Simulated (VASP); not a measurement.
These are PBEsol GGA, VASP's PBE PAW potentials (set 64) (plane waves; VASP) values and carry that method's errors. For the alloy's cell: Run with 400 eV cut-off, 5×5×5 Γ-centred mesh, tetrahedra with Blöchl corrections, potentials Hg Te Cd.

```csv
end member,E (eV/atom),V (Å³/atom),gap (eV)
CdTe (zinc blende),-2.7442,34.08,0.66
HgTe (zinc blende),-2.1886,34.57,0.00
```

An ordered cell with a fraction 0.25 of the second end member relaxes to

Cd3HgTe4 is taken in the cubic space group P-43m (No. 215), Pearson symbol cP8. Conventional cell: a = 6.4893 Å, b = 6.4893 Å, c = 6.4893 Å, α = 90.00°, β = 90.00°, γ = 90.00°. Hg on 1a is surrounded by 4 Te at 2.817 Å (tetrahedral). Te on 4e is surrounded by 3 Cd at 2.808 Å and 1 Hg at 2.817 Å (tetrahedral). Cd on 3c is coordinated by 4 Te at 2.808 Å (tetrahedral). (Neighbours: up to the widest gap in distance over summed covalent radii, below 1.35, at either atom; cation-cation and far metal-metal contacts left out.)

Unless said otherwise, spin-orbit coupling is left out, though it shifts the bands of the heavy elements here.

Work out from the cell above how far its volume deviates from the linear mean, and estimate the mixing energy and the gap.

Its energy is -2.6023 eV/atom, so the mixing energy is 3 meV/atom. The volume of 34.16 Å³/atom lies -0.1 % from the linear mean. The cell is gapped, 0.25 eV.
